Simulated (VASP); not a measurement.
OSZICAR of a VASP run on Au (fcc):

File OSZICAR:
```
       N       E                     dE             d eps       ncg     rms          rms(c)
DAV:   1     0.419911230637E+02    0.41991E+02   -0.57864E+03  8488   0.106E+03
DAV:   2    -0.307932917884E+01   -0.45070E+02   -0.42099E+02  7957   0.196E+02
DAV:   3    -0.346150829965E+01   -0.38218E+00   -0.38177E+00  8905   0.189E+01
DAV:   4    -0.346251212555E+01   -0.10038E-02   -0.10038E-02  8643   0.103E+00
DAV:   5    -0.346251835420E+01   -0.62286E-05   -0.62293E-05  8474   0.776E-02    0.936E+00
DAV:   6    -0.321741241408E+01    0.24511E+00   -0.78002E-01  7861   0.870E+00    0.593E+00
DAV:   7    -0.319790646185E+01    0.19506E-01   -0.81296E-02  8281   0.278E+00    0.275E+00
DAV:   8    -0.319568924763E+01    0.22172E-02   -0.21197E-03  8116   0.481E-01    0.247E-01
DAV:   9    -0.319567565807E+01    0.13590E-04   -0.97605E-06  8504   0.353E-02    0.187E-02
DAV:  10    -0.319568124178E+01   -0.55837E-05   -0.25930E-06  8411   0.204E-02    0.244E-03
DAV:  11    -0.319568117298E+01    0.68793E-07   -0.42053E-08  4091   0.201E-03
   1 F= -.31956812E+01 E0= -.31957340E+01  d E =0.158445E-03
```

Task: Which electronic solver shows in the log?

Result: It is blocked Davidson (ALGO = Normal, or the opening steps of other solvers). The INCAR had ALGO = Normal.

Task: Can the final energy be trusted as converged?

Result: The calculation finished and met its thresholds. It stopped with EDIFF = 1E-6, NELM = 100 (PBE GGA, plane waves, VASP's PBE PAW potentials (set 64)).

The crystal is fcc Au with its cell strained to face-centred orthorhombic (Fmmm), with one atom per primitive cell. The cell was not relaxed at this level. The run is one of a series of settings (ENCUT = 500 against the base run), some of them coarse on purpose.
